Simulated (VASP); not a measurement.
Method: PBEsol GGA, VASP's PBE PAW potentials (set 64) (plane waves; VASP 6.6.1).

The input files of a VASP run:

### INCAR
```
SYSTEM  =  HgO
PREC  =  Accurate; ENCUT  =  520; LREAL  =  .False.
LASPH  =  .True.
EDIFF  =  1E-8; NELM  =  100; ALGO  =  Normal
LMAXMIX  =  6
ISMEAR  =  0; SIGMA  =  0.01
GGA  =  PS
IBRION  =  8; NSW  =  1
LWAVE  =  .False.; LCHARG  =  .False.
LEPSILON  =  .True.
```

File KPOINTS:
```
kpoints
0
gamma
8 8 3
```

POSCAR:
```
HgO
1
    3.6034077701    -0.0000000000    -0.0000000000
   -1.8017038851     3.1206429742     0.0000000000
    0.0000000000    -0.0000000000     8.7347776398
Hg O
3 3
Direct
  0.7555359957   0.7555359957   0.0000000000
  0.2444640043   0.0000000000   0.6666670000
  1.0000000000   0.2444640043   0.3333330000
  0.4640753457   0.4640753457   0.5000000000
  0.5359246543   0.0000000000   0.1666670000
  0.0000000000   0.5359246543   0.8333330000
```

POTCAR, in this order: Hg O (PBE.64 set). Program: vasp_std.

What VASP printed:

File OUTCAR:
```
 ion  position               nearest neighbor table
   1  0.756  0.756  0.000-   6 2.05   5 2.05   6 2.83   5 2.83   5 2.89   6 2.89   2 3.29   3 3.29
                             2 3.78   3 3.78   3 3.78   2 3.78
   2  0.244  0.000  0.667-   6 2.05   4 2.05   6 2.83   4 2.83   6 2.89   4 2.89   1 3.29   3 3.29
                             1 3.78   1 3.78   3 3.78   3 3.78
   3  0.000  0.244  0.333-   5 2.05   4 2.05   5 2.83   4 2.83   5 2.89   4 2.89   1 3.29   2 3.29
                             1 3.78   1 3.78   2 3.78   2 3.78
   4  0.464  0.464  0.500-   3 2.05   2 2.05   3 2.83   2 2.83   2 2.89   3 2.89
   5  0.536  0.000  0.167-   3 2.05   1 2.05   3 2.83   1 2.83   3 2.89   1 2.89
   6  0.000  0.536  0.833-   2 2.05   1 2.05   2 2.83   1 2.83   2 2.89   1 2.89
  LATTYP: Found a hexagonal cell.
 ALAT       =     3.6034077701
 C/A-ratio  =     2.4240325262
 Subroutine PRICEL returns:
 Original cell was already a primitive cell.
 Subroutine GETGRP returns: Found  6 space group operations
The static configuration has the point symmetry C_2 .
 The point group associated with its full space group is D_3 .
The dynamic configuration has the point symmetry C_2 .
 Subroutine INISYM returns: Found  6 space group operations
 Subroutine IBZKPT returns following result:
 Found     25 irreducible k-points:

 Following reciprocal coordinates:
            Coordinates               Weight
...
```

### OUTCAR
```


 HEAD OF MICROSCOPIC STATIC DIELECTRIC TENSOR (INDEPENDENT PARTICLE, excluding Hartree and local field effects)
 ------------------------------------------------------
           6.682119    -0.000000     0.000000
          -0.000000     6.682121     0.000000
          -0.000000     0.000000     7.632604
 ------------------------------------------------------

 MACROSCOPIC STATIC DIELECTRIC TENSOR (including local field effects in DFT)
 ------------------------------------------------------
           5.908071    -0.000000     0.000000
          -0.000000     5.908072    -0.000000
          -0.000000     0.000000     7.236414
 ------------------------------------------------------

 PIEZOELECTRIC TENSOR (including local field effects)  for field in x, y, z        (e  Angst)
          XX          YY          ZZ          XY          YZ          ZX
  --------------------------------------------------------------------------------
  x     0.14475    -0.14475     0.00000     0.00000    -0.55955     0.00000
  y     0.00000    -0.00000     0.00000    -0.14475     0.00000     0.55954
  z    -0.00000     0.00000     0.00000     0.00000     0.00000     0.00000

 PIEZOELECTRIC TENSOR (including local field effects)  for field in x, y, z        (C/m^2)
          XX          YY          ZZ          XY          YZ          ZX
  --------------------------------------------------------------------------------
  x     0.02361    -0.02361     0.00000     0.00000    -0.09127     0.00000
  y     0.00000    -0.00000     0.00000    -0.02361     0.00000     0.09127
  z    -0.00000     0.00000     0.00000     0.00000     0.00000     0.00000

 BORN EFFECTIVE CHARGES (including local field effects) (in |e|, cummulative output)
 ---------------------------------------------------------------------------------
 ion    1
    1     1.91747    -0.37275    -0.13481
    2    -0.37275     1.48705     0.07783
    3    -0.70465     0.40683     2.42278
 ion    2
    1     1.27184    -0.00000     0.00000
    2    -0.00000     2.13268    -0.15567
    3     0.00000    -0.81366     2.42278
 ion    3
    1     1.91747     0.37275     0.13481
    2     0.37275     1.48705     0.07783
    3     0.70465     0.40683     2.42278
 ion    4
    1    -1.73621     0.05881    -0.15230
    2     0.05881    -1.66831     0.08793
    3    -0.25990     0.15005    -2.42278
 ion    5
    1    -1.63436     0.00000     0.00000
    2     0.00000    -1.77017    -0.17586
    3     0.00000    -0.30010    -2.42278
 ion    6
    1    -1.73621    -0.05881     0.15230
    2    -0.05881    -1.66831     0.08793
    3     0.25990     0.15005    -2.42278

   1 f  =   17.016743 THz   106.919349 2PiTHz  567.617445 cm-1    70.375562 meV

   2 f  =   17.016743 THz   106.919347 2PiTHz  567.617435 cm-1    70.375561 meV

   3 f  =   16.638520 THz   104.542907 2PiTHz  555.001303 cm-1    68.811361 meV

   4 f  =   13.064652 THz    82.087628 2PiTHz  435.789875 cm-1    54.031034 meV

   5 f  =   13.064651 THz    82.087625 2PiTHz  435.789857 cm-1    54.031032 meV

   6 f  =   11.407428 THz    71.674981 2PiTHz  380.510824 cm-1    47.177308 meV

   7 f  =    4.574681 THz    28.743570 2PiTHz  152.594941 cm-1    18.919353 meV

   8 f  =    4.574681 THz    28.743569 2PiTHz  152.594935 cm-1    18.919352 meV

   9 f  =    3.777238 THz    23.733089 2PiTHz  125.995109 cm-1    15.621396 meV

  10 f  =    3.062193 THz    19.240324 2PiTHz  102.143755 cm-1    12.664206 meV

  11 f  =    3.062193 THz    19.240324 2PiTHz  102.143755 cm-1    12.664206 meV

  12 f  =    1.781081 THz    11.190861 2PiTHz   59.410465 cm-1     7.365956 meV

  13 f  =    1.503601 THz     9.447401 2PiTHz   50.154717 cm-1     6.218390 meV

  14 f  =    1.503601 THz     9.447401 2PiTHz   50.154717 cm-1     6.218390 meV

  15 f  =    1.082688 THz     6.802727 2PiTHz   36.114571 cm-1     4.477634 meV

  16 f/i=    0.008540 THz     0.053661 2PiTHz    0.284875 cm-1     0.035320 meV

  17 f/i=    0.008540 THz     0.053661 2PiTHz    0.284875 cm-1     0.035320 meV

  18 f/i=    0.009336 THz     0.058660 2PiTHz    0.311419 cm-1     0.038611 meV

 MACROSCOPIC STATIC DIELECTRIC TENSOR IONIC CONTRIBUTION
 ------------------------------------------------------
           5.853260    -0.000000     0.000000
          -0.000000     5.853261    -0.000000
           0.000000    -0.000000     7.449730
 ------------------------------------------------------

 ELASTIC MODULI CONTR FROM IONIC RELAXATION (kBar)
 Direction    XX          YY          ZZ          XY          YZ          ZX
 --------------------------------------------------------------------------------
 XX        -565.9652   -312.5864   -793.6220      0.0000   -230.8181      0.0000
 YY        -312.5864   -565.9654   -793.6222      0.0000    230.8182     -0.0000
 ZZ        -793.6220   -793.6222  -1466.6771      0.0000     -0.0000      0.0000
 XY           0.0000      0.0000      0.0000   -137.9485     -0.0000   -225.5717
 YZ        -230.8181    230.8182     -0.0000     -0.0000   -456.0162      0.0000
 ZX           0.0000     -0.0000      0.0000   -225.5717      0.0000   -448.2414
 --------------------------------------------------------------------------------
...
```
(Selected blocks of OUTCAR.)

The dielectric response may not be converged in the k-mesh; for small gaps it tends to come out too large. Without a dispersion term in the relaxation, distances and binding between the weakly bound layers, chains or molecules are unreliable, and so is what depends on them.

The structure comes from a computed database's HgO entry (P3_221); how it stands against other phases isn't given here. It was relaxed first, which changed the volume by -9 %.
